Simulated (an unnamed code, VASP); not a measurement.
# InSe (In2Se2 3 layers, AB): VASP beside the unnamed code, part 2 of 2

One calculation is typed for both programs; each brings its own data sets. How far apart do they land? Of the first pair: The structure shown is the start of the unnamed-code relaxation below; VASP solves that cell, so the two are compared at the walk's first step.

VASP 6.6.1 and the unnamed code.

So far: Starting point; the unnamed code: relaxation, PBE with D3(BJ).

**3. VASP: single point, PBE with D3(BJ), start cell, pair 1**

Level of this step: PBE with D3(BJ); plane waves and PAW (Se, In_d) (VASP).

The same cell, functional, mesh and smearing now go to VASP, with its own data sets.

Lines of VASP's logs that name or quote its potential files are left out.

The input, INCAR:

```
SYSTEM = InSe
PREC = Accurate
ENCUT = 400
EDIFF = 1E-06
NELM = 120
ISMEAR = -1
SIGMA = 0.05
LREAL = .FALSE.
ALGO = Normal
GGA = PE
IVDW = 12
NBANDS = 70
LORBIT = 11
LWAVE = .FALSE.
LCHARG = .FALSE.
ISIF = 2
LDIPOL = .TRUE.
IDIPOL = 3
DIPOL = 0.5 0.5 0.5
LVHAR = .TRUE.
LASPH = .TRUE.
GGA_COMPAT = .FALSE.
EFERMI = MIDGAP
NELMDL = -8
KPAR = 2
```

The input, POSCAR:

```
InSe
1.0
    4.1340000000      0.0000000000      0.0000000000
   -2.0670000000      3.5801490000      0.0000000000
    0.0000000000      0.0000000000     74.2287280000
Se In
6 6
Direct
    0.3333333333      0.6666666667      0.3543102611
    0.3333333333      0.6666666667      0.4235948783
    0.6666666667      0.3333333333      0.4653576847
    0.6666666667      0.3333333333      0.5346423153
    0.3333333333      0.6666666667      0.5764051217
    0.3333333333      0.6666666667      0.6456897389
    0.0000000000      0.0000000000      0.3698225167
    0.0000000000      0.0000000000      0.4080826361
    0.3333333333      0.6666666667      0.4808699403
    0.3333333333      0.6666666667      0.5191300597
    0.0000000000      0.0000000000      0.5919173773
    0.0000000000      0.0000000000      0.6301774968
```

The input, KPOINTS:

```
Automatic mesh
0
Gamma
12 12 1
0 0 0
```

PAW data sets: Se and In_d (PBE family, release 64).

Launch:

```sh
$ mpirun -np 2 vasp_std
```

Numbers of over 12 decimals in the logs are rounded to 6 here.

What it wrote:

```text
[banner, memory and clock lines left out]
running    2 mpi-ranks, on    1 nodes
 distrk:  each k-point on    1 cores,    2 groups
 distr:  one band on    1 cores,    1 groups

 POSCAR found type information on POSCAR SeIn
 POSCAR found :  2 types and      12 ions
 LDA part: xc-table for (Slater+PW92), standard interpolation
|                                                                             |
|           W    W    AA    RRRRR   N    N  II  N    N   GGGG   !!!           |
|           W    W   A  A   R    R  NN   N  II  NN   N  G    G  !!!           |
|           W    W  A    A  R    R  N N  N  II  N N  N  G       !!!           |
|           W WW W  AAAAAA  RRRRR   N  N N  II  N  N N  G  GGG   !            |
|           WW  WW  A    A  R   R   N   NN  II  N   NN  G    G                |
|           W    W  A    A  R    R  N    N  II  N    N   GGGG   !!!           |
|                                                                             |
|     One of the lattice vectors is very long (>50 A), but AMIN is rather     |
|     large. This can spoil convergence since charge sloshing might occur     |
|     along the long lattice vector. If problems with convergence are         |
|     observed, try to decrease AMIN to a smaller value (e.g. 0.01).          |
|     Note: This warning only applies if the self-consistency cycle is        |
|     used.                                                                   |
|                                                                             |

 POSCAR, INCAR and KPOINTS ok, starting setup
 FFT: planning ... GRIDC
 FFT: planning ... GRID_SOFT
 FFT: planning ... GRID
 WAVECAR not read
 entering main loop
       N       E                     dE             d eps       ncg     rms          rms(c)
DAV:   1     0.917787582242E+03    0.91779E+03   -0.40646E+04  3316   0.109E+03
DAV:   2     0.708868623734E+02   -0.84690E+03   -0.83032E+03  3168   0.307E+02
DAV:   3    -0.387906903978E+02   -0.10968E+03   -0.10838E+03  3264   0.145E+02
DAV:   4    -0.436825719304E+02   -0.48919E+01   -0.48717E+01  3094   0.335E+01
DAV:   5    -0.438507301385E+02   -0.16816E+00   -0.16805E+00  3504   0.600E+00
DAV:   6    -0.438570092804E+02   -0.62791E-02   -0.62788E-02  4244   0.106E+00
DAV:   7    -0.438571689069E+02   -0.15963E-03   -0.15962E-03  4176   0.158E-01
DAV:   8    -0.438571752280E+02   -0.63211E-05   -0.63212E-05  3898   0.292E-02    0.110E+01
DAV:   9    -0.424715575006E+02    0.13856E+01   -0.25179E+00  3460   0.168E+01    0.691E+00
DAV:  10    -0.424580163282E+02    0.13541E-01   -0.19132E+00  3904   0.650E+00    0.162E+00
DAV:  11    -0.424283623012E+02    0.29654E-01   -0.20368E-01  3794   0.404E+00    0.117E+00
DAV:  12    -0.424323711510E+02   -0.40088E-02   -0.42230E-02  3240   0.950E-01    0.420E-01
DAV:  13    -0.424333459695E+02   -0.97482E-03   -0.34958E-03  4006   0.588E-01    0.144E-01
DAV:  14    -0.424338740134E+02   -0.52804E-03   -0.95271E-04  3022   0.150E-01    0.493E-02
[...]
DAV:  21    -0.424341920808E+02   -0.18139E-04   -0.51403E-07  1994   0.565E-03    0.149E-03
DAV:  22    -0.424342155257E+02   -0.23445E-04   -0.10282E-06  2092   0.393E-03    0.693E-04
DAV:  23    -0.424342244827E+02   -0.89570E-05   -0.29976E-07  1978   0.185E-03    0.377E-04
DAV:  24    -0.424342290149E+02   -0.45322E-05   -0.77971E-08  1882   0.206E-03    0.258E-04
DAV:  25    -0.424342317007E+02   -0.26858E-05   -0.38323E-08  1818   0.161E-03    0.216E-04
DAV:  26    -0.424342335549E+02   -0.18542E-05   -0.24631E-08  1786   0.108E-03    0.155E-04
DAV:  27    -0.424342346441E+02   -0.10892E-05   -0.17074E-08  1770   0.610E-04    0.126E-04
DAV:  28    -0.424342348274E+02   -0.18332E-06   -0.49360E-09  1672   0.470E-04
   1 F= -.45568295E+02 E0= -.45567853E+02  d E =-.883729E-03
```

Parts of OUTCAR (step 3):

```text
ion  position               nearest neighbor table
   1  0.333  0.667  0.354-   7 2.65   7 2.65   7 2.65
   2  0.333  0.667  0.424-   8 2.65   8 2.65   8 2.65
   3  0.667  0.333  0.465-   9 2.65   9 2.65   9 2.65
   4  0.667  0.333  0.535-  10 2.65  10 2.65  10 2.65
   5  0.333  0.667  0.576-  11 2.65  11 2.65  11 2.65
   6  0.333  0.667  0.646-  12 2.65  12 2.65  12 2.65
   7  0.000  0.000  0.370-   1 2.65   1 2.65   1 2.65   8 2.84
   8  0.000  0.000  0.408-   2 2.65   2 2.65   2 2.65   7 2.84
   9  0.333  0.667  0.481-   3 2.65   3 2.65   3 2.65  10 2.84
  10  0.333  0.667  0.519-   4 2.65   4 2.65   4 2.65   9 2.84
  11  0.000  0.000  0.592-   5 2.65   5 2.65   5 2.65  12 2.84
  12  0.000  0.000  0.630-   6 2.65   6 2.65   6 2.65  11 2.84

  LATTYP: Found a hexagonal cell.
 ALAT       =     4.1340000000
 C/A-ratio  =    17.9556671505

 Subroutine GETGRP returns: Found 12 space group operations
 (whereof 12 operations were pure point group operations)

The static configuration has the point symmetry D_3h.

 Found     19 irreducible k-points:

   k-points           NKPTS =     19   k-points in BZ     NKDIM =     19   number of bands    NBANDS=     70

   dimension x,y,z NGX =    28 NGY =   28 NGZ =  486
   dimension x,y,z NGXF=    56 NGYF=   56 NGZF=  972

   ENCUT  =  400.0 eV  29.40 Ry    5.42 a.u.   6.74  6.74121.05*2*pi/ulx,y,z

   NELECT =     114.0000    total number of electrons

 k-points in reciprocal lattice and weights: Automatic mesh
   0.00000000  0.00000000  0.00000000       0.007
   0.08333333  0.00000000  0.00000000       0.042
   0.16666667  0.00000000  0.00000000       0.042
   0.25000000  0.00000000  0.00000000       0.042
   0.33333333  0.00000000  0.00000000       0.042
   0.41666667  0.00000000  0.00000000       0.042
   0.50000000  0.00000000  0.00000000       0.021
   0.08333333  0.08333333  0.00000000       0.042
   0.16666667  0.08333333  0.00000000       0.083
[...]
0.33333333  0.25000000  0.00000000       0.083
   0.33333333  0.33333333  0.00000000       0.014

 dipolmoment           0.000000      0.000000     -0.000012 electrons x Angstroem

 average (electrostatic) potential at core
       1 -60.3915       2 -60.4359       3 -60.4232       4 -60.4232       5 -60.4359
       6 -60.3917       7-103.4791       8-103.4897       9-103.4873      10-103.4873
      11-103.4897      12-103.4792

 E-fermi :  -2.0782

 k-point     1 :       0.0000    0.0000    0.0000
  band No.  band energies     occupation
    ...
     53      -3.6488      2.00000
     54      -3.6488      2.00000
     55      -3.3378      2.00000
     56      -2.9416      2.00000
     57      -2.3694      1.99410
     58      -1.9917      0.30124
     59      -1.4876      0.00001
     60      -1.1185      0.00000
     61      -0.5523      0.00000
     62      -0.5098      0.00000
    ...

 k-point     2 :       0.0833    0.0000    0.0000
  band No.  band energies     occupation
    ...
     53      -3.7463      2.00000
     54      -3.7136      2.00000
     55      -3.0605      2.00000
     56      -2.7252      2.00000
     57      -2.2849      1.96845
     58      -1.5414      0.00004
     59      -1.2342      0.00000
     60      -0.9074      0.00000
     61      -0.2194      0.00000
     62      -0.1840      0.00000
    ...

 k-point     3 :       0.1667    0.0000    0.0000
  band No.  band energies     occupation
    ...
     53      -3.9288      2.00000
     54      -3.8864      2.00000
     55      -2.9041      2.00000
     56      -2.6466      1.99998
     57      -2.3857      1.99574
     58      -0.8544      0.00000
     59      -0.7263      0.00000
     60      -0.5433      0.00000
     61       0.1877      0.00000
     62       0.2142      0.00000
    ...

 Edisp (eV)   -3.13406

  Total      -0.61536    -0.61536     1.11967     0.00000     0.00000     0.00000
  in kB      -0.89742    -0.89742     1.63289     0.00000     0.00000     0.00000
  external pressure =       -0.05 kB  Pullay stress =        0.00 kB

  energy-cutoff  :      400.00
  volume of cell :     1098.61
      direct lattice vectors                 reciprocal lattice vectors
     4.134000000  0.000000000  0.000000000     0.241896468  0.139658992  0.000000000
    -2.067000000  3.580149000  0.000000000     0.000000000  0.279317984  0.000000000
     0.000000000  0.000000000 74.228728000     0.000000000  0.000000000  0.013471873

 POSITION                                       TOTAL-FORCE (eV/Angst)
 -----------------------------------------------------------------------------------
     -0.00000      2.38677     26.30000        -0.000000      0.000000     -0.477857
     -0.00000      2.38677     31.44291        -0.000000     -0.000000      0.501632
      2.06700      1.19338     34.54291        -0.000000      0.000000     -0.485831
      2.06700      1.19338     39.68582        -0.000000      0.000000      0.485831
     -0.00000      2.38677     42.78582         0.000000     -0.000000     -0.501632
     -0.00000      2.38677     47.92873         0.000000      0.000000      0.477857
      0.00000      0.00000     27.45146        -0.000000     -0.000000      0.638910
      0.00000      0.00000     30.29145        -0.000000     -0.000000     -0.595530
     -0.00000      2.38677     35.69436         0.000000     -0.000000      0.586924
     -0.00000      2.38677     38.53436        -0.000000     -0.000000     -0.586924
      0.00000      0.00000     43.93727         0.000000      0.000000      0.595530
      0.00000      0.00000     46.77727         0.000000      0.000000     -0.638910
 -----------------------------------------------------------------------------------
    total drift:                                0.000001     -0.000001     -0.001490

  FREE ENERGIE OF THE ION-ELECTRON SYSTEM (eV)
  ---------------------------------------------------
  free  energy   TOTEN  =       -45.5682950289 eV

  energy  without entropy=      -45.5674113000  energy(sigma->0) =      -45.56785316

 vacuum level on the upper side and lower side of the slab         2.988         2.988

 total charge
# of ion       s       p       d       tot
------------------------------------------
    1        1.466   2.347   0.020   3.834
    2        1.469   2.344   0.021   3.834
    3        1.470   2.344   0.021   3.834
    4        1.470   2.344   0.021   3.834
    5        1.469   2.344   0.021   3.834
    6        1.466   2.347   0.020   3.834
    7        0.862   0.645   9.883  11.390
    8        0.863   0.647   9.883  11.393
    9        0.863   0.645   9.883  11.391
   10        0.863   0.645   9.883  11.391
   11        0.863   0.647   9.883  11.393
   12        0.862   0.645   9.883  11.390
--------------------------------------------------
tot         13.985  17.942  59.424  91.351

[... 3 further parts left out ...]
```

**4. Side by side**

Known differences besides the potentials themselves: the unnamed code cuts the interaction across the vacuum, VASP repeats the sheet with a dipole correction (LDIPOL); the data sets hold 174 valence electrons in the unnamed code (on its default PAW (the set named soft_2) files) and 114 in VASP; the cutoff is 420 eV in the unnamed code and 400 eV in VASP. Total energies have different zeros and are not compared.

Forces on 9 of the 12 atoms, those with the largest forces and the largest differences (eV/Å; atoms numbered as in POSCAR):

| atom | unnamed code x, y, z | VASP x, y, z |
| --- | --- | --- |
| Se2 | 0.000, 0.000, 0.485 | 0.000, 0.000, 0.502 |
| Se4 | 0.000, 0.000, 0.470 | 0.000, 0.000, 0.486 |
| Se5 | 0.000, 0.000, -0.485 | 0.000, 0.000, -0.502 |
| In7 | 0.000, 0.000, 0.625 | 0.000, 0.000, 0.639 |
| In8 | 0.000, 0.000, -0.581 | 0.000, 0.000, -0.596 |
| In9 | 0.000, 0.000, 0.572 | 0.000, 0.000, 0.587 |
| In10 | 0.000, 0.000, -0.572 | 0.000, 0.000, -0.587 |
| In11 | 0.000, 0.000, 0.581 | 0.000, 0.000, 0.596 |
| In12 | 0.000, 0.000, -0.625 | 0.000, 0.000, -0.639 |

The forces differ by 8.8 meV/Å r.m.s., which is 2.8 % of the r.m.s. force of 0.318 eV/Å (both taken over all components). Where the cell holds vacuum, a pressure given here is an average over it and none of the material.

**5. The unnamed code: relaxation, PBE with D3(BJ)**

This run makes the geometry at which the two programs are then compared.

The structure compared here is the end of the unnamed-code relaxation.

This is the run of step 2 again, met here at its other cell.

**6. VASP: single point, PBE with D3(BJ), relaxed cell, pair 2**

The same cell, functional, mesh and smearing now go to VASP, with its own data sets.

INCAR is that of step 3.

The input, POSCAR:

```
InSe
1.0
    4.0332127273      0.0000000000      0.0000000000
   -2.0166063636      3.4928646807      0.0000000000
    0.0000000000      0.0000000000     74.2287283935
Se In
6 6
Direct
    0.3333333333      0.6666666667      0.3517743073
    0.3333333333      0.6666666667      0.4241289218
    0.6666666667      0.3333333333      0.4638588546
    0.6666666667      0.3333333333      0.5361411454
    0.3333333333      0.6666666667      0.5758710782
    0.3333333333      0.6666666667      0.6482256927
    0.0000000000      0.0000000000      0.3691658695
    0.0000000000      0.0000000000      0.4068091825
    0.3333333333      0.6666666667      0.4811866639
    0.3333333333      0.6666666667      0.5188133361
    0.0000000000      0.0000000000      0.5931908175
    0.0000000000      0.0000000000      0.6308341305
```

KPOINTS is that of step 3.

Launch:

```sh
$ mpirun -np 2 vasp_std
```

What it wrote:

```text
[banner, memory and clock lines left out]
running    2 mpi-ranks, on    1 nodes
[...]
LDA part: xc-table for (Slater+PW92), standard interpolation
 [... a notice as in an earlier step ...]

 POSCAR, INCAR and KPOINTS ok, starting setup
[...]
entering main loop
       N       E                     dE             d eps       ncg     rms          rms(c)
DAV:   1     0.920686901713E+03    0.92069E+03   -0.41052E+04  3340   0.110E+03
DAV:   2     0.698943395697E+02   -0.85079E+03   -0.83521E+03  3204   0.310E+02
DAV:   3    -0.394260984357E+02   -0.10932E+03   -0.10811E+03  3386   0.146E+02
DAV:   4    -0.437220577906E+02   -0.42960E+01   -0.42774E+01  3048   0.325E+01
[...]
DAV:  26    -0.425240441659E+02   -0.32002E-05   -0.35953E-08  1808   0.114E-03    0.267E-04
DAV:  27    -0.425240470938E+02   -0.29280E-05   -0.35264E-08  1818   0.872E-04    0.144E-04
DAV:  28    -0.425240476974E+02   -0.60360E-06   -0.12175E-08  1784   0.557E-04
   1 F= -.45798143E+02 E0= -.45798135E+02  d E =-.155715E-04
```

From OUTCAR (step 6):

```text
 Edisp (eV)   -3.27410

  Total      -0.00554    -0.00554     0.00408    -0.00000     0.00000     0.00000
  in kB      -0.00849    -0.00849     0.00625    -0.00000     0.00000     0.00000
  external pressure =       -0.00 kB  Pullay stress =        0.00 kB

 POSITION                                       TOTAL-FORCE (eV/Angst)
 -----------------------------------------------------------------------------------
     -0.00000      2.32858     26.11176         0.000000     -0.000000     -0.015035
     -0.00000      2.32858     31.48255         0.000000     -0.000000      0.015290
      2.01661      1.16429     34.43165        -0.000000     -0.000000     -0.015327
      2.01661      1.16429     39.79708        -0.000000     -0.000000      0.015327
     -0.00000      2.32858     42.74618         0.000000     -0.000000     -0.015290
     -0.00000      2.32858     48.11697         0.000000     -0.000000      0.015035
      0.00000      0.00000     27.40271        -0.000000      0.000000      0.015153
      0.00000      0.00000     30.19693        -0.000000     -0.000000     -0.015349
     -0.00000      2.32858     35.71787        -0.000000     -0.000000      0.014694
     -0.00000      2.32858     38.51085        -0.000000     -0.000000     -0.014694
      0.00000      0.00000     44.03180         0.000000      0.000000      0.015349
      0.00000      0.00000     46.82602         0.000000      0.000000     -0.015153
 -----------------------------------------------------------------------------------
    total drift:                                0.000001     -0.000001     -0.000000

  FREE ENERGIE OF THE ION-ELECTRON SYSTEM (eV)
  ---------------------------------------------------
  free  energy   TOTEN  =       -45.7981428556 eV

  energy  without entropy=      -45.7981272841  energy(sigma->0) =      -45.79813507

[... 1 part as in an earlier step ...]

[... 2 further parts left out ...]
[key lines of the parts left out:]
E-fermi :  -1.8963
```

**7. Side by side**

What differs besides the data sets and the points named for the pairs above, as far as they apply: the data sets hold 174 valence electrons in the unnamed code (on its default PAW (the set named soft_2) files) and 114 in VASP. Total energies have different zeros and are not compared.

Compared:

```
              quantity  unnamed  VASP  difference
gap on the k mesh (eV)   0.795  0.783      +0.011
```

The largest component of a force difference here is 15 meV/Å. A gap on the mesh is an upper bound, since the band edges may lie between its points. Where the cell holds vacuum, a pressure given here is an average over it and none of the material.

**8. Outcome**

```yaml
r_m_s_force_difference_single_point_pbe_with_d3_bj_start_cell_pair_1: 2.8 % of the r.m.s. force
difference_in_gap_on_the_k_mesh_single_point_pbe_with_d3_bj_relaxed_cell_pair_2: 0.011 eV
r_m_s_force_difference_single_point_pbe_with_d3_bj_relaxed_cell_pair_2: 8.7 meV/Å
```

The r.m.s. force difference is 2.8 % of the r.m.s. force (single point, PBE with D3(BJ), start cell, pair 1), within the 3 % picked in this series as the mark of a large difference. The data sets hold unlike numbers of valence electrons (174 in the unnamed code and 114 in VASP), so part of the differences may come from the potentials. How closely two codes agree says nothing of how well the functional describes the real material.

[Lines on the potential files, build, host, timing and source positions are cut from VASP's logs without a mark.]

[Logs are printed without paths, hosts, clocks, repeated set-up lines and the standing remarks that a program may print on its own settings, such as how far it seeks lower states.]

[Hosts, paths, dates, database ids (printed as entryN), source tags and the programs' standing remarks are cut or masked in the printed files.]

[VASP runs that did not converge can be left out without a line of their own.]
